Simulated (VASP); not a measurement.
VASP runs on Te$_{2}$Mo (space group P6_3/mmc) share one base input (PBE GGA, plane waves, VASP's PBE PAW potentials (set 64)) and change the settings named in each case.

### POSCAR
```
Te2Mo
1
    3.5011120000     0.0000000000     0.0000000000
   -1.7505560000     3.0320510000     0.0000000000
    0.0000000000     0.0000000000    14.3826550000
Te Mo
4 2
Direct
  0.3333330000   0.6666670000   0.6278200000
  0.6666670000   0.3333330000   0.3721800000
  0.6666670000   0.3333330000   0.1278200000
  0.3333330000   0.6666670000   0.8721800000
  0.3333330000   0.6666670000   0.2500000000
  0.6666670000   0.3333330000   0.7500000000
```

File KPOINTS:
```
Regular mesh
0
gamma
 6 6 2
```

**INCAR**
```
SYSTEM = Te2Mo
PREC = Accurate
ENCUT = 300
EDIFF = 1E-6
NELM = 100
ALGO = Normal
LREAL = .FALSE.
LASPH = .TRUE.
ISMEAR = 0
SIGMA = 0.01
GGA = PE
LMAXMIX = 4
LWAVE = .FALSE.
LCHARG = .FALSE.
ISIF = 2
```

POTCAR, in this order: Te Mo_sv (PBE.64 set). Program: vasp_std.

```
change                                                                                                                                                              E(σ→0) (eV/atom)  pressure (GPa)  largest force (eV/Å)
------------------------------------------------------------------------------------------------------------------------------------------------------------------  ----------------  --------------  --------------------
base run                                                                                                                                                                     -5.9777            6.33                 1.052
GGA = PS                                                                                                                                                                     -6.5530            2.49                 0.752
GGA_COMPAT = .FALSE., LNONCOLLINEAR = .TRUE., LSORBIT = .TRUE., MAGMOM = 0.0 0.0 0.0 0.0 0.0 0.0 0.0 0.0 0.0 0.0 0.0 0.0 0.0 0.0 0.0 0.0 0.0 0.0, program vasp_ncl           -6.0773             ___                   ___
KPOINTS 7×7×2 Γ-centred mesh                                                                                                                                                 -5.9780            6.34                 1.045
```

Q: Fill in the missing entries.

A: 
- GGA_COMPAT = .FALSE., LNONCOLLINEAR = .TRUE., LSORBIT = .TRUE., MAGMOM = 0.0 0.0 0.0 0.0 0.0 0.0 0.0 0.0 0.0 0.0 0.0 0.0 0.0 0.0 0.0 0.0 0.0 0.0, program vasp_ncl, pressure (GPa): 6.43
- GGA_COMPAT = .FALSE., LNONCOLLINEAR = .TRUE., LSORBIT = .TRUE., MAGMOM = 0.0 0.0 0.0 0.0 0.0 0.0 0.0 0.0 0.0 0.0 0.0 0.0 0.0 0.0 0.0 0.0 0.0 0.0, program vasp_ncl, largest force (eV/Å): 1.066

Energies of different potentials or functionals have different zeros.  Unless said otherwise, spin-orbit coupling is left out, though it shifts the bands of the heavy elements here. At 300 eV the pressure can carry a Pulay error.

Left out are runs that ran out of time, are held back, or changed the cell or the kind of run, fixed moments of cells without a moment, rows past the twelfth, gaps on odd meshes, pressures of charged cells and columns that move by less than the noise.

The structure comes from a computed database's Te2Mo entry; how it stands against other phases isn't given here. The cell was not relaxed at this level, forces remain on its atoms, its lattice was scaled by up to 2.5 %.
